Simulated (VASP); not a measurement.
Method: LDA (Ceperley-Alder, Perdew-Zunger), VASP's LDA PAW potentials (set 64) (plane waves; VASP 6.6.1).

Input for VASP

### INCAR
```
# general
SYSTEM =YN
PREC   =Accurate
ENCUT  =520   # plane-wave cut-off (eV)
LREAL  =F
LASPH  =T   # aspherical one-centre terms

# electronic loop
EDIFF  =1E-7   # SCF stop (eV)
NELM   =100
ALGO   =Normal   # blocked Davidson
LMAXMIX=4   # l cut-off of mixed one-centre charges

# smearing
ISMEAR =1   # Methfessel-Paxton
SIGMA  =0.1   # width (eV)

# ions
ISIF   =2   # forces and stress, cell fixed

# output
LWAVE  =F
LCHARG =F
```

File KPOINTS:
```
Automatic mesh
0
Gamma
13 13 13
0 0 0
```

POSCAR:
```
YN
1.0
  0.0000000000   2.4584757476   2.4584757476
  2.4584757476   0.0000000000   2.4584757476
  2.4584757476   2.4584757476   0.0000000000
Y N
1 1
Cart
  0.0000000000   0.0000000000   0.0000000000
  2.4584757476   2.4584757476   2.4584757476
```

POTCAR, in this order: Y_sv N (LDA.64 set). Program: vasp_std.

The run wrote:

OSZICAR:
```
       N       E                     dE             d eps       ncg     rms          rms(c)
DAV:   1     0.541403679282E+02    0.54140E+02   -0.87443E+03  2024   0.134E+03
DAV:   2    -0.202093690217E+02   -0.74350E+02   -0.68369E+02  2768   0.247E+02
DAV:   3    -0.233908924476E+02   -0.31815E+01   -0.31519E+01  2612   0.443E+01
DAV:   4    -0.234966667428E+02   -0.10577E+00   -0.10573E+00  2616   0.753E+00
DAV:   5    -0.234988325654E+02   -0.21658E-02   -0.21657E-02  2584   0.927E-01    0.309E+01
DAV:   6    -0.201503587394E+02    0.33485E+01   -0.18455E+01  2276   0.301E+01    0.330E+01
DAV:   7    -0.198869204129E+02    0.26344E+00   -0.13776E+00  2536   0.864E+00    0.237E+01
DAV:   8    -0.198470926804E+02    0.39828E-01   -0.31789E-01  2316   0.498E+00    0.750E+00
DAV:   9    -0.198354934908E+02    0.11599E-01   -0.42476E-02  2392   0.180E+00    0.717E-01
DAV:  10    -0.198356017544E+02   -0.10826E-03   -0.83586E-04  2520   0.253E-01    0.587E-01
DAV:  11    -0.198356925418E+02   -0.90787E-04   -0.40625E-04  2300   0.218E-01    0.577E-02
DAV:  12    -0.198356910425E+02    0.14993E-05   -0.14636E-05  2708   0.373E-02    0.501E-02
DAV:  13    -0.198356909289E+02    0.11364E-06   -0.18097E-06  3036   0.901E-03    0.124E-02
DAV:  14    -0.198356909107E+02    0.18201E-07   -0.41774E-07  2364   0.507E-03
   1 F= -.19835691E+02 E0= -.19835703E+02  d E =0.353042E-04
```

### OUTCAR
```
------------------------ aborting loop because EDIFF is reached ----------------------------------------
  FORCE on cell =-STRESS in cart. coord.  units (eV):
  Direction    XX          YY          ZZ          XY          YZ          ZX
  --------------------------------------------------------------------------------------
  Total       -1.7575634     -1.7575634     -1.7575634      0.0000000      0.0000000      0.0000000
  in kB      -94.7531798    -94.7531798    -94.7531798      0.0000000      0.0000000      0.0000000
  external PRESSURE =     -94.7531798 kB  Pullay stress =       0.0000000 kB
  volume of cell :       29.72
      direct lattice vectors                 reciprocal lattice vectors
     0.000000000  2.458475748  2.458475748    -0.203378049  0.203378049  0.203378049
     2.458475748  0.000000000  2.458475748     0.203378049 -0.203378049  0.203378049
     2.458475748  2.458475748  0.000000000     0.203378049  0.203378049 -0.203378049
 POSITION                                       TOTAL-FORCE (eV/Angst)
 -----------------------------------------------------------------------------------
      0.00000      0.00000      0.00000        -0.000000     -0.000000     -0.000000
      2.45848      2.45848      2.45848         0.000000      0.000000      0.000000
 -----------------------------------------------------------------------------------
    total drift:                                0.000000      0.000000      0.000000
  FREE ENERGIE OF THE ION-ELECTRON SYSTEM (eV)
  ---------------------------------------------------
  free  energy   TOTEN  =       -19.8356909107 eV

  energy  without entropy=      -19.8357262148  energy(sigma->0) =      -19.83570268
```
(Selected blocks of OUTCAR.)

**OUTCAR**
```
 val. band max:        3.8280354019   @ k =   0.0000   0.0000   0.0000

 cond. band min:       3.9760860084   @ k =   0.4615   0.4615   0.0000


 Fermi energy:         3.8945445876

 k-point     1 :       0.0000    0.0000    0.0000
  band No.  band energies     occupation
      1     -36.7845      2.00000
      2     -16.5664      2.00000
      3     -16.5664      2.00000
      4     -16.5664      2.00000
      5      -8.8235      2.00000
      6       3.8280      1.89419
      7       3.8280      1.89418
      8       3.8280      1.89418
      9       6.8520      0.00000
     10       6.8520      0.00000
     11       6.8520      0.00000
     12       7.8165      0.00000

 k-point     2 :       0.0769    0.0000    0.0000
  band No.  band energies     occupation
      1     -36.7779      2.00000
      2     -16.6381      2.00000
      3     -16.5712      2.00000
      4     -16.5712      2.00000
      5      -8.7201      2.00000
      6       3.4312      2.00000
      7       3.6180      2.00065
      8       3.6180      2.00065
      9       6.9047      0.00000
     10       6.9989      0.00000
     11       6.9989      0.00000
     12       8.1723      0.00000

 k-point     3 :       0.1538    0.0000    0.0000
  band No.  band energies     occupation
      1     -36.7599      2.00000
      2     -16.8289      2.00000
      3     -16.5845      2.00000
      4     -16.5845      2.00000
      5      -8.4383      2.00000
      6       2.5684      2.00000
      7       3.1349      2.00000
      8       3.1349      2.00000
      9       7.0218      0.00000
     10       7.4001      0.00000
     11       7.4001      0.00000
     12       9.0146      0.00000

 k-point     4 :       0.2308    0.0000    0.0000
  band No.  band energies     occupation
      1     -36.7343      2.00000
      2     -17.0815      2.00000
      3     -16.6032      2.00000
      4     -16.6032      2.00000
      5      -8.0480      2.00000
      6       1.6216      2.00000
...
```

The compound is YN in the rock salt structure. This cell is one point of a volume scan, at 1.06 of the reference volume.
